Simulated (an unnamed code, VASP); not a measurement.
# PtSe2 in two plane-wave programs, part 2 of 2

One calculation is typed for both programs; each brings its own data sets. How far apart do they land? The cell is taken from a series of runs on this material, whose earlier steps may have relaxed, scaled, displaced or heated it; both programs get it as it stands.

VASP 6.6.1 and the unnamed code.

So far: Set-up; VASP: zone-centre phonons, PBE.

## Step 3: unnamed code: zone-centre phonons, PBE

Level of this step: the unnamed code beside VASP: Kohn-Sham DFT, plane waves, PBE (unnamed code).

The unnamed code runs on its PAW soft_1 files.

The same cell, functional, mesh and smearing now go to the unnamed code, which takes its cutoff from its data sets.

File input.yaml:

```yaml
crystal:
  lattice:
    - [3.5992957532, 0.0, 0.0]
    - [-1.7996478766, 3.117081558, 0.0]
    - [0.0, 0.0, 30.46]
  atoms:
    - { symbol: Pt, position: [0.3333333333, 0.6666666667, 0.3282994091] }
    - { symbol: Se, position: [0.6666666667, 0.3333333333, 0.3773810872] }
    - { symbol: Se, position: [0.6666666667, 0.3333333333, 0.279217731] }
  periodic: [true, true, false]
kpoints:
  mp_grid: { grid: [15, 15, 1] }
hamiltonian:
  xc: pbe
  pseudopotentials: { kind: paw, paw: { folder: soft_1 } }
scf:
  occupations: { method: methfessel_paxton, width: 0.2 }
output:
  eigenvalues: true
phonons:
  method: dfpt
```

Command:

```bash
dft run input.yaml --threads 4 --pin off --max-ram 16384MiB --backend cpu --events-out ev --progress --plain --runs-dir out
```

Numbers of over 12 decimals in the logs are rounded to 6 here.

The log of the run:

```text
Warning: crystal.symmetry: narrowed to the stabiliser of the run's FFT grids — unitary ops 12 → 6. A phonons.method: dfpt run fills in the rows of the dynamical matrix that it does not solve by its symmetry operations, which is exact only for operations that map its FFT grids onto themselves: filled in by any other, the frequencies could depend on the order in which like atoms are typed, or, by more than the grids' own error, on where the crystal sits among the grids' points. Excluded: 6 operations. The run can therefore solve more perturbations, solve them on more k-points, or both, and cost more. [rest of the remark cut]
Engine: dft, aarch64-unknown-linux-gnu
Pseudopotentials: kind: paw
Pseudopotential: Pt, paw, valence charge 18, recommended cutoff 420 eV (normal), soft_1/Pt.paw
Pseudopotential: Se, paw, valence charge 16, recommended cutoff 420 eV (normal), soft_1/Se.paw
Functional definition: PBE
  parameter kappa = 0.804
  parameter beta = 0.066725
  exchange = pbe_x(kappa = kappa, mu = beta*pi^2/3)
  correlation = pbe_c(beta = beta)
Crystal: 3 atoms, lattice volume = 341.740 Å³
Basis set: ecut = 420 eV, 6569 PW (Γ), exchange–correlation on 50×50×432 points (8 copies of the dense FFT grid, shifted against one another)
Bands: 30, of which v1, the nominal top of the filled ones, is band 25 counted from 1 (24 counted from 0)
Symmetry: 12 space group operations
k-points: 64 of 225 (irreducible under 2 space group operations, time reversal used)
Non-local potential: Pt, projectors of the file, l = 0: 3, l = 1: 2, l = 2: 2, l = 3: 1
Non-local potential: Se, projectors of the file, l = 0: 2, l = 1: 2, l = 2: 3, l = 3: 1
PAW form: soft (Blöchl's): semilocal exchange-correlation on the pseudo side does not see the compensation charge
PAW one-centre angular grid: Pt, 590 points (default); XC on 64 Gauss nodes
PAW one-centre angular grid: Se, 590 points (default); XC on 64 Gauss nodes
Initial density: superposition of atomic densities (neutral atoms: chi_scale 0, normalization atom)
Initial wavefunctions: pseudopotential atomic-orbital guess
Functional: x = pbe(κ = 0.804, μ = 0.219515), c = pbe(β = 0.066725)
SCF iter   1: F=—  HF=-23463.259226 eV  |F-HF|=—  |Δ(HF+E_count)|=         —  Δρ=2.88e-2  dr2=3.11e0  ethr=3.10e-3  ⟨swp⟩=11.9  Hψ=11126  notcnv=0
preconditioner: auto → LDOS  [metal: Δε(μ)=0.034 eV  Ē_g=8.854 eV  σ=0.200 eV  W_gap=0.14  n_scr=18 (ndim 8)  ℏωp=9.4 eV  f_vac=0.778  D(μ)=2.39/eV (n_scr^D=10)  β→1.0]
SCF iter   2: F=—  HF=-23462.793341 eV  |F-HF|=—  |Δ(HF+E_count)|=   4.66e-1  S|Δr|=    0.00e0  Δρ=8.27e-3  dr2=3.00e-1  ethr=3.10e-3  ⟨swp⟩=3.0  Hψ=5023  notcnv=0
SCF iter   3: F=—  HF=-23462.727840 eV  |F-HF|=—  |Δ(HF+E_count)|=   6.55e-2  S|Δr|=    0.00e0  Δρ=3.82e-3  dr2=7.57e-2  ethr=5.99e-4  ⟨swp⟩=3.1  Hψ=4662  notcnv=0
SCF iter   4: F=—  HF=-23462.703842 eV  |F-HF|=—  |Δ(HF+E_count)|=   2.40e-2  S|Δr|=    0.00e0  Δρ=1.18e-3  dr2=4.72e-3  ethr=1.51e-4  ⟨swp⟩=3.8  Hψ=5059  notcnv=0
SCF iter   5: F=—  HF=-23462.702777 eV  |F-HF|=—  |Δ(HF+E_count)|=   1.06e-3  S|Δr|=    0.00e0  Δρ=2.15e-4  dr2=1.52e-4  ethr=9.44e-6  ⟨swp⟩=2.8  Hψ=3784  notcnv=0
SCF iter   6: F=—  HF=-23462.702801 eV  |F-HF|=—  |Δ(HF+E_count)|=   2.37e-5  S|Δr|=    0.00e0  Δρ=5.84e-5  dr2=1.30e-5  ethr=3.03e-7  ⟨swp⟩=3.4  Hψ=4218  notcnv=0
SCF iter   7: F=—  HF=-23462.702804 eV  |F-HF|=—  |Δ(HF+E_count)|=   2.61e-6  S|Δr|=    0.00e0  Δρ=4.47e-6  dr2=4.70e-8  ethr=2.60e-8  ⟨swp⟩=3.1  Hψ=4019  notcnv=0
SCF iter   8: F=—  HF=-23462.702905 eV  |F-HF|=—  |Δ(HF+E_count)|=   1.01e-4  S|Δr|=    0.00e0  Δρ=8.43e-7  dr2=2.77e-9  ethr=9.41e-11  ⟨swp⟩=4.0  Hψ=4957  notcnv=0
SCF iter   9: F=—  HF=-23462.702905 eV  |F-HF|=—  |Δ(HF+E_count)|=   8.96e-9  S|Δr|=    0.00e0  Δρ=1.98e-7  dr2=1.50e-10  ethr=5.55e-12  ⟨swp⟩=3.1  Hψ=4233  notcnv=0
SCF iter  10: F=—  HF=-23462.702905 eV  |F-HF|=—  |Δ(HF+E_count)|=  5.82e-11  S|Δr|=    0.00e0  Δρ=7.05e-8  dr2=3.08e-11  ethr=1.00e-12  ⟨swp⟩=16.6  Hψ=15409  notcnv=0
SCF iter  11: F=-23462.702905 eV  HF=-23462.702905 eV  |F-HF|=4.73e-11  |Δ(HF+E_count)|=  6.48e-10  S|Δr|=    0.00e0  Δρ=2.40e-8  dr2=3.61e-12  ethr=1.00e-12  ⟨swp⟩=8.9  Hψ=10992  notcnv=0
SCF 1 converged in 11 iterations: F = -23462.702905 eV  dr2 = 3.61e-12
  greatest PAW one-centre occupation: 1.000 electrons in one spin orbital (limit 2), on the Pt atom at site 0 (counted from 0), in its partial waves of l = 0
DFPT response loops at Γ: preconditioner auto → none (partly filled bands, converged f_vac=0.779); β = 0.50; Broyden in place of MSR1
SCF converged after 11 iterations
Stability not checked: this state was not tested for a lower state beside it, because cold or Methfessel-Paxton smearing, or corrected tetrahedra, fill the levels in a way that the test cannot read (fill_not_monotonic; see scf.lower_state_search)
Free energy (F): -23462.702905 eV
Harris-Foulkes:  -23462.702905 eV  (|F-HF|=4.73e-11)
Internal energy: -23462.706509 eV  (E = F + TS)
E sigma→0 (E₀):  -23462.703806 eV
Entropy (-TS):   0.003604 eV (1.201 meV/atom)
Fermi energy:    -4.729095 eV
--- Per-component energies (eV) ---
  E_band       = -1845.412413
  E_kinetic    = 815.379411
  E_local      = -130861.760145  (includes V_loc(G=0)·N_el)
  E_nonlocal   = -502.864333
  E_hartree    = 64924.826897
  E_xc         = -400.680246
  E_vxc        = -449.649702  (∫ρ·V_xc dr)
  E_paw        = -13745.217379  (= ΣΔE_a)
  E_vpaw       = -696.172127  (= ΣTr[D̂ρ^β])
  E_aug_tail   = 0.000356  (compensation charges beyond the density's cutoff)
  E_ewald      = 56307.608931
  E_smearing   = 0.003604  (= −TS)
  E_closure    = 0.000000  (closes the sum)
  Σ components = -23462.702905   (vs F -23462.702905, Δ=0.00e0)
--- Band table (eV; the first three rows and the last of 64) ---
  k-point 0: bands = [... 21 lower, -7.3197, -6.3875, -4.1106, -4.1106, -3.8905, -3.8905, -1.9840 (-1.9840°), -0.4136, ... 1 higher]
  k-point 1: bands = [... 21 lower, -7.3681, -6.3220, -4.3138, -4.1472, -4.0681, -3.9936, -1.6785 (-1.6785°), -0.3344, ... 1 higher]
  k-point 2: bands = [... 21 lower, -7.5146, -6.2024, -4.7226, -4.6362, -4.2736, -3.9543, -1.0810 (-1.0810°), -0.1204, ... 1 higher]
  k-point 63: bands = [... 21 lower, -8.1211, -7.3130, -6.8393, -5.5939, -4.4543, -3.4979, -0.4487, 1.5010, ... 1 higher]
  ° read free of the cell's end (the report's vacuum.weakly_bound_levels)
--- Phonons (Γ-DFPT): 6 representative perturbations + reference, on 64 of 225 k-points (Σ response iterations 30) ---
  ASR residual: 2.647e-5 → 0.000e0 eV/Å²; symmetrization residual: 3.979e-5 eV/Å²
  The last average, over the group as it would stand without the narrowing to the FFT grids, took up to 2.888e-7 eV/Å² of the zone centre's force constants
  ASR residual per site (eV/Å²): 2.65e-5 9.04e-7 6.27e-6
  Γ frequencies (cm⁻¹): 0.00 0.00 0.00 103.47 103.47 113.84 113.84 134.47 193.46
  non-analytic LO–TO correction: not included (Born effective charges unavailable; polar crystals: no LO–TO splitting at Γ)
```

Elapsed: 3.1 min, on 4 threads of Arm Neoverse V1, shared host; peak memory 2.2 GiB.

The column dr2 measures how far the density is from self-consistency, as an energy; F and HF (Harris–Foulkes) agree once it is small.

## Step 4: Differences

Known differences besides the potentials themselves: the unnamed code cuts the interaction across the vacuum, VASP repeats the sheet without a dipole correction; the data sets hold 50 valence electrons in the unnamed code (on its PAW soft_1 files) and 22 in VASP; the cutoff is 420 eV in the unnamed code and 500 eV in VASP. Total energies have different zeros and are not compared.

Compared:

```csv
quantity,unnamed code,VASP,difference
optical mode 1 to 2 (cm⁻¹),103.5,104.4,-0.94 %
optical mode 3 to 4 (cm⁻¹),113.8,115.1,-1.11 %
optical mode 5 (cm⁻¹),134.5,136.3,-1.35 %
optical mode 6 (cm⁻¹),193.5,194.2,-0.37 %
```

Modes are paired by rising frequency, not by their patterns, so a pair may set unlike modes beside each other; they are those without the splitting of longitudinal modes. Where the cell holds vacuum, a pressure given here is an average over it and none of the material.

## Step 5: What came out

| Item | Value |
| --- | --- |
| r.m.s. difference of the optical zone-centre modes, each program's sorted by frequency (zone-centre phonons, PBE) | 1.2 cm⁻¹ |
| difference in optical mode 5 (zone-centre phonons, PBE) | -1.3 % |

What this shows: The r.m.s. difference of the optical zone-centre modes, each program's sorted by frequency is 1.2 cm⁻¹ (zone-centre phonons, PBE). The data sets hold unlike numbers of valence electrons (50 in the unnamed code and 22 in VASP), so part of the differences may come from the potentials. Among the rows given in per cent, the largest difference of the zone-centre phonons, PBE pair is in optical mode 5, -1.3 %. How closely two codes agree says nothing of how well the functional describes the real material.

[Lines on the potential files, build, host, timing and source positions are cut from VASP's logs without a mark.]

[Logs are printed without paths, hosts, clocks, repeated set-up lines and the standing remarks that a program may print on its own settings, such as how far it seeks lower states.]

[Hosts, paths, dates, database ids (printed as entryN), source tags and the programs' standing remarks are cut or masked in the printed files.]

[VASP runs that did not converge can be left out without a line of their own.]
